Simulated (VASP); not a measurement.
# Nb2Te3 (P-6m2) in VASP: relaxation of cell and atoms with PBE

Aim: the relaxation of cell and atoms of Nb2Te3 with PBE.

All numbers are computed with VASP 6.6.1; they aren't measurements. Logs are shortened: lines on timing, memory, paths and dates and some standing lists are left out, and cuts for length are marked.

**1. The cell of the first run**

It takes space group P-6m2 (No. 187, hexagonal). Conventional cell: a = 7.644 Å, b = 7.644 Å, c = 4.983 Å, α = 90.00°, β = 90.00°, γ = 120.00°. Within 3.1 Å of Nb (site symmetry 3m) lie 2 Nb at 2.35 to 2.63 Å and 3 Te at 2.74 Å. Within 3.6 Å of Te (site symmetry mm2) lie 2 Nb at 2.74 Å and 2 Te at 3.48 Å.

The cell was built from a structure type or drawn by symmetry, and may not be a known phase.

**2. Relaxation of cell and atoms, PBE**

File INCAR:

```
PREC = Accurate
ENCUT = 500
EDIFF = 1E-7
ISMEAR = 0
SIGMA = 0.1
LREAL = F
LASPH = T
NELM = 120
ALGO = Normal
ISIF = 3
LWAVE = F
LCHARG = F
GGA = PE
IBRION = 2
NSW = 100
EDIFFG = -0.01
GGA_COMPAT = F
NELMIN = 4
```

File KPOINTS:

```
Automatic mesh
0
Gamma
  6 6 8
```

File POSCAR:

```
Nb2Te3
1.0
    7.6443477436      0.0000000000      0.0000000000
   -3.8221738718      6.6201993413      0.0000000000
    0.0000000000      0.0000000000      4.9829010906
Nb Te
2 3
Direct
    0.6666666667      0.3333333333      0.7358361523
    0.6666666667      0.3333333333      0.2641638477
    0.8483666382      0.1516333618      0.0000000000
    0.8483666382      0.6967332763      0.0000000000
    0.3032667237      0.1516333618      0.0000000000
```

Potentials or basis: VASP PAW PBE potentials, release 64 (Nb_sv, Te).

The run is started by

```
cat potpaw_PBE.64/Nb_sv/POTCAR potpaw_PBE.64/Te/POTCAR > POTCAR
mpirun -np 1 vasp_std > vasp.out
```

OUTCAR:

```text
PREC = Accurate
   ENCUT = 500
   EDIFF = 1E-7
   ISMEAR = 0
   LREAL = F
   LASPH = T
   NELM = 120
   ISIF = 3
   GGA = PE
   IBRION = 2
   NSW = 100
   EDIFFG = -0.01
   NELMIN = 4

 ion  position               nearest neighbor table
   1  0.667  0.333  0.736-   2 2.35   2 2.63   4 2.74   3 2.74   5 2.74
   2  0.667  0.333  0.264-   1 2.35   1 2.63   4 2.74   3 2.74   5 2.74
   3  0.848  0.152  0.000-   1 2.74   2 2.74   4 3.48   5 3.48
   4  0.848  0.697  0.000-   1 2.74   2 2.74   3 3.48   5 3.48
   5  0.303  0.152  0.000-   1 2.74   2 2.74   4 3.48   3 3.48

  LATTYP: Found a hexagonal cell.
 ALAT       =     7.6443477436
 C/A-ratio  =     0.6518412372

  Lattice vectors:

 A1 = (   7.6443477436,   0.0000000000,   0.0000000000)
 A2 = (  -3.8221738718,   6.6201993413,   0.0000000000)
 A3 = (   0.0000000000,   0.0000000000,   4.9829010906)

Analysis of symmetry for initial positions (statically):
=====================================================================
 Subroutine PRICEL returns:
 Original cell was already a primitive cell.

 Routine SETGRP: Setting up the symmetry group for a
 hexagonal supercell.

 Subroutine GETGRP returns: Found 12 space group operations
 (whereof 12 operations were pure point group operations)
 out of a pool of 24 trial point group operations.

The static configuration has the point symmetry D_3h.

Analysis of symmetry for dynamics (positions and initial velocities):
=====================================================================
 Subroutine PRICEL returns:
 Original cell was already a primitive cell.

 Routine SETGRP: Setting up the symmetry group for a
 hexagonal supercell.

 Subroutine GETGRP returns: Found 12 space group operations
 (whereof 12 operations were pure point group operations)
 out of a pool of 24 trial point group operations.

The dynamic configuration has the point symmetry D_3h.

 Subroutine INISYM returns: Found 12 space group operations
 (whereof 12 operations are pure point group operations),
 and found     1 'primitive' translations

----------------------------------------------------------------------------------------

                                     Primitive cell

  volume of cell :     252.1702

  direct lattice vectors                    reciprocal lattice vectors
     7.644347744  0.000000000  0.000000000     0.130815608  0.075526427  0.000000000
    -3.822173872  6.620199341  0.000000000     0.000000000  0.151052853  0.000000000
     0.000000000  0.000000000  4.982901091     0.000000000  0.000000000  0.200686303

  length of vectors
     7.644347744  7.644347744  4.982901091     0.151052853  0.151052853  0.200686303

  position of ions in fractional coordinates (direct lattice)
     0.666666667  0.333333333  0.735836152
     0.666666667  0.333333333  0.264163848
     0.848366638  0.151633362  0.000000000
     0.848366638  0.696733276  0.000000000
     0.303266724  0.151633362  0.000000000

  ion indices of the primitive-cell ions
   primitive index   ion index
                 1           1
                 2           2
                 3           3
                 4           4
                 5           5

----------------------------------------------------------------------------------------

 KPOINTS: Automatic mesh

Automatic generation of k-mesh.
 Grid dimensions read from file:
 generate k-points for:    6    6    8

 Generating k-lattice:

  Cartesian coordinates                     Fractional coordinates (reciprocal lattice)
     0.021802601  0.012587738  0.000000000     0.166666667 -0.000000000  0.000000000
     0.000000000  0.025175476  0.000000000     0.000000000  0.166666667  0.000000000
     0.000000000  0.000000000  0.025085788     0.000000000  0.000000000  0.125000000

  Length of vectors
     0.025175476  0.025175476  0.025085788

  Shift w.r.t. Gamma in fractional coordinates (k-lattice)
     0.000000000  0.000000000  0.000000000

 Subroutine IBZKPT returns following result:
 ===========================================

 Found     35 irreducible k-points:

 Following reciprocal coordinates:
            Coordinates               Weight
  0.000000  0.000000  0.000000      1.000000
  0.166667  0.000000  0.000000      6.000000
  0.333333  0.000000  0.000000      6.000000
  0.500000  0.000000  0.000000      3.000000
  0.166667  0.166667  0.000000      6.000000
  0.333333  0.166667  0.000000     12.000000
[... 16 lines left out ...]
  0.166667  0.000000  0.375000     12.000000
  0.333333  0.000000  0.375000     12.000000
 [... further k-points ...]
   k-points           NKPTS =     35   k-points in BZ     NKDIM =     35   number of bands    NBANDS=     26
   number of dos      NEDOS =    301   number of ions     NIONS =      5
   total plane-waves  NPLWV = 112896
   dimension x,y,z NGX =    56 NGY =   56 NGZ =   36
   dimension x,y,z NGXF=   112 NGYF=  112 NGZF=   72
   ions per type =               2   3
   NGX,Y,Z   is equivalent  to a cutoff of  12.18, 12.18, 12.01 a.u.
   NGXF,Y,Z  is equivalent  to a cutoff of  24.36, 24.36, 24.02 a.u.
 SYSTEM =  unknown system
   PREC   = accura    normal or accurate (medium, high low for compatibility)
   ISTART =      0    job   : 0-new  1-cont  2-samecut
   ICHARG =      2    charge: 1-file 2-atom 10-const
   ISPIN  =      1    spin polarized calculation?
   LNONCOLLINEAR =      F non collinear calculations
   LSORBIT =      F    spin-orbit coupling
   LASPH  =      T    aspherical Exc in radial PAW
   ENCUT  =  500.0 eV  36.75 Ry    6.06 a.u.  13.94 13.94  9.08*2*pi/ulx,y,z
   NELM   =    120;   NELMIN=  4; NELMDL= -5     # of ELM steps
   EDIFF  = 0.1E-06   stopping-criterion for ELM
   LREAL  =      F    real-space projection
   EDIFFG = -.1E-01   stopping-criterion for IOM
   NSW    =    100    number of steps for IOM
   IBRION =      2    ionic relax: 0-MD 1-quasi-New 2-CG
   NFREE  =      1    steps in history (QN), initial steepest desc. (CG)
   ISIF   =      3    stress and relaxation
   ISYM   =      2    0-nonsym 1-usesym 2-fastsym
   POTIM  = 0.5000    time-step for ionic-motion
   TEBEG  =    0.0;   TEEND  =   0.0 temperature during run
   PSTRESS=    0.0 pullay stress
   NELECT =      44.0000    total number of electrons
   NUPDOWN=      -1.0000    fix difference up-down
   EMIN   =  10.00;   EMAX   =-10.00  energy-range for DOS
   EFERMI =   0.00;   METHOD = LEGACY
   ISMEAR =     0;   SIGMA  =   0.10  broadening in eV -4-tet -1-fermi 0-gaus
   EFERMI_NEDOS =   21; number of points for ismear=-14 and -15
   IALGO  =     38    algorithm
   IMIX   =      4    mixing-type and parameters
     AMIX     =   0.40;   BMIX     =  1.00
     AMIX_MAG =   1.60;   BMIX_MAG =  1.00
  volume/ion in A,a.u.               =      50.43       340.35
  Fermi-wavevector in a.u.,A,eV,Ry     =   0.914803  1.728728 11.386245  0.836865
  Thomas-Fermi vector in A             =   2.039472
   LORBIT       =      0    0 simple, 1 ext, 2 COOP (PROOUT), +10 PAW based schemes
   GGA     = PE    functional components
   LHFCALC =     F    Hartree Fock is set to
   AEXX    =    0.0000 exact exchange contribution
   IVDW    =     0    specifies the selected vdW correction
   LEPSILON=     F    determine dielectric tensor
   LRPA    =     F    only Hartree local field effects (RPA)
 conjugate gradient relaxation of ions
 non-spin polarized calculation
 Gauss-broadening in eV      SIGMA  =   0.10
  energy-cutoff  :      500.00
  volume of cell :      252.17
 maximum number of plane-waves:      6426
 NGX is ok and might be reduce to    56
   NGX = 27   NGY = 27   NGZ = 19

--------------------------------------- Ionic step        1  -------------------------------------------

 number of electron      43.9999997 magnetization

 Free energy of the ion-electron system (eV)
  ---------------------------------------------------
  ext. energy  EPLUGINS =         0.00000000
  ---------------------------------------------------
  free energy    TOTEN  =       -27.79239075 eV

  energy without entropy =      -27.77660736  energy(sigma->0) =      -27.78449905

------------------------ aborting loop because EDIFF is reached ----------------------------------------

  FORCE on cell =-STRESS in cart. coord.  units (eV):
  Direction    XX          YY          ZZ          XY          YZ          ZX
  --------------------------------------------------------------------------------------
  -------------------------------------------------------------------------------------
  Total       -0.0727821     -0.0727821      1.3636240      0.0000000      0.0000000     -0.0000000
  in kB       -0.4624253     -0.4624253      8.6638606      0.0000000      0.0000000     -0.0000000
  external PRESSURE =       2.5796700 kB  Pullay stress =       0.0000000 kB
[... 98 lines left out ...]
  FREE ENERGIE OF THE ION-ELECTRON SYSTEM (eV)
  ---------------------------------------------------
  free  energy   TOTEN  =       -27.8003603077 eV

  energy  without entropy=      -27.7844818400  energy(sigma->0) =      -27.79242107

[... ionic steps 4 to 7 ...]

--------------------------------------- Ionic step        8  -------------------------------------------

 number of electron      43.9999993 magnetization

------------------------ aborting loop because EDIFF is reached ----------------------------------------

  FORCE on cell =-STRESS in cart. coord.  units (eV):
  Direction    XX          YY          ZZ          XY          YZ          ZX
  --------------------------------------------------------------------------------------
  -------------------------------------------------------------------------------------
  Total        0.0680487      0.0680487      0.0326414      0.0000000     -0.0000000      0.0000000
  in kB        0.4261797      0.4261797      0.2044284      0.0000000     -0.0000000      0.0000000
  external PRESSURE =       0.3522626 kB  Pullay stress =       0.0000000 kB
[... 63 lines left out ...]
  energy  without entropy=      -27.7917903412  energy(sigma->0) =      -27.79807435

--------------------------------------- Ionic step       10  -------------------------------------------

 number of electron      43.9999994 magnetization

 Free energy of the ion-electron system (eV)
  ---------------------------------------------------
  ext. energy  EPLUGINS =         0.00000000
  ---------------------------------------------------
  free energy    TOTEN  =       -27.80449096 eV

  energy without entropy =      -27.79208673  energy(sigma->0) =      -27.79828884

 E-fermi :   1.4853     XC(G=0):  -6.6750

 val. band max:        1.4011779822   @ k =   0.3333   0.3333   0.3750
 cond. band min:       1.4897585087   @ k =   0.3333   0.3333   0.3750
 fundamental gap:      0.0885805265
 Fermi energy:         1.4852946826

 k-point     1 :       0.0000    0.0000    0.0000
  band No.  band energies     occupation
      1     -53.3484      2.00000
      2     -52.9339      2.00000
      3     -30.4524      2.00000
      4     -29.5111      2.00000
      5     -29.5111      2.00000
      6     -29.1557      2.00000
[... 685 lines left out ...]
     25       2.8158      0.00000
     26       3.1243      0.00000

 [... further k-points ...]
[... 5 lines left out ...]
  --------------------------------------------------------------------------------------
  -------------------------------------------------------------------------------------
  Total        0.0146685      0.0146685     -0.0097023      0.0000000      0.0000000     -0.0000000
  in kB        0.0918082      0.0918082     -0.0607254      0.0000000      0.0000000     -0.0000000
  external PRESSURE =       0.0409637 kB  Pullay stress =       0.0000000 kB
[... 20 lines left out ...]
  FREE ENERGIE OF THE ION-ELECTRON SYSTEM (eV)
  ---------------------------------------------------
  free  energy   TOTEN  =       -27.8044909594 eV

  energy  without entropy=      -27.7920867278  energy(sigma->0) =      -27.79828884

 reached required accuracy - stopping structural energy minimisation
```

It took 54 min on 1 thread of Intel Xeon 8259CL, shared host; peak memory 0.47 GiB.

Results:

```yaml
Free_energy: -27.8045 eV
Relaxed_volume: 51.20 Å³/atom
Relaxed_cell: a = 7.664 Å, b = 7.664 Å, c = 5.033 Å, α = 90.00°, β = 90.00°, γ = 120.00°
Space_group_after_relaxing_to_0.1_Å: P-6m2 (No. 187)
Energy_gained_by_relaxing: 2.4 meV/atom
Ionic_steps: 10
Pressure_after_relaxing: 0.0 GPa
Band_gap_on_the_k_mesh: zero (bands 22 and 23 overlap by 0.42 eV)
```

Forces on the atoms (eV/Å):
```
Nb   0.000  0.000  0.002
Nb   0.000  0.000 -0.002
Te  -0.002  0.001  0.000
Te   0.000 -0.003  0.000
Te   0.002  0.001  0.000
```

Step by step:
```tsv
step	energy change (eV)	largest force (eV/Å)	pressure (GPa)	volume (Å³)
1	0.0000	0.1611	0.26	252.17
2	-0.0074	0.1277	-0.19	255.13
3	-0.0080	0.1304	-0.10	254.51
4	-0.0091	0.0505	0.11	253.77
5	-0.0091	0.0575	0.08	253.86
6	-0.0102	0.0503	0.07	254.36
7	-0.0121	0.0143	0.03	255.86
8	-0.0121	0.0109	0.04	255.82
9	-0.0120	0.0301	-0.07	256.36
10	-0.0121	0.0029	0.00	255.99
```

Final structure:
```
CELL_PARAMETERS angstrom
7.66352 0.00000 0.00000
-3.83176 6.63681 0.00000
0.00000 0.00000 5.03301
ATOMIC_POSITIONS crystal
Nb 0.66667 0.33333 0.74297
Nb 0.66667 0.33333 0.25703
Te 0.84845 0.15155 0.00000
Te 0.84845 0.69690 0.00000
Te 0.30310 0.15155 0.00000
```

Caveat: spin-orbit coupling is left out, which moves the levels of the heavy elements.
